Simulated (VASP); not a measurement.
These are LDA (Ceperley-Alder, Perdew-Zunger), VASP's LDA PAW potentials (set 64) (plane waves; VASP 6.6.1) values and carry that method's errors.

Input for VASP

INCAR:
```
SYSTEM  =  Ni
PREC  =  Accurate; ENCUT  =  400; LREAL  =  .FALSE.
LASPH  =  .TRUE.
EDIFF  =  1E-6; NELM  =  100; ALGO  =  Normal
LMAXMIX  =  4
ISMEAR  =  1; SIGMA  =  0.1
ISPIN  =  2
IBRION  =  2; NSW  =  60; ISIF  =  3
EDIFFG  =  -0.01
LWAVE  =  .FALSE.; LCHARG  =  .FALSE.; LORBIT  =  10
```

POSCAR:
```
Ni
1
   -1.3837150000     1.3837150000     1.3837150000
    1.3837150000    -1.3837150000     1.3837150000
    1.3837150000     1.3837150000    -1.3837150000
Ni
1
Direct
  0.0000000000   0.0000000000   0.0000000000
```

**KPOINTS**
```
Automatic mesh
0
Gamma
17 17 17
0 0 0
```

POTCAR, in this order: Ni (LDA.64 set). Program: vasp_std. The INCAR's line for the spin-polarised start is left out here.

Energy and stress use the plane-wave basis of the starting cell. The run has a spin-polarised start, but the relaxation passes through a more compressed cell (9.47 Å^3), where a moment can vanish and not return. The final moment wasn't checked by a fresh spin-polarised start at the final volume.

Problem. Estimate the energy per atom (σ→0), cell moment, volume per atom, band gap (on the k-mesh).

Solution. 
```
Item                                                        Result
------------------------  ----------------------------------------
energy per atom (σ→0)                               -6.486 eV/atom
cell moment                                                0.00 μB
band gap (on the k-mesh)  none (metal, semimetal or under 0.01 eV)
volume per atom                                     10.02 Å^3/atom
```

OSZICAR:
```
...
DAV:   1    -0.702996508562E+01   -0.57097E+00   -0.91124E+00  6135   0.553E+01    0.615E+00
DAV:   2    -0.665298223431E+01    0.37698E+00   -0.78493E+00  6216   0.420E+01    0.278E+00
DAV:   3    -0.649927086746E+01    0.15371E+00   -0.10979E+00  6185   0.178E+01    0.105E+00
DAV:   4    -0.648510902681E+01    0.14162E-01   -0.19355E-02  7089   0.111E+00    0.981E-02
DAV:   5    -0.648522497587E+01   -0.11595E-03   -0.26287E-04  8135   0.137E-01    0.865E-02
DAV:   6    -0.648523180268E+01   -0.68268E-05   -0.25324E-05  6937   0.760E-02    0.422E-03
DAV:   7    -0.648523198031E+01   -0.17762E-06   -0.53124E-07  3250   0.773E-03
   3 F= -.64852320E+01 E0= -.64855189E+01  d E =-.228907E-01  mag=     0.0000
```

The structure is body-centred cubic Ni (Im-3m) from a computed database, not ordinary nickel, which is face-centred cubic and ferromagnetic. This run relaxes it. Symmetry was kept, so distortions that lower it aren't found.
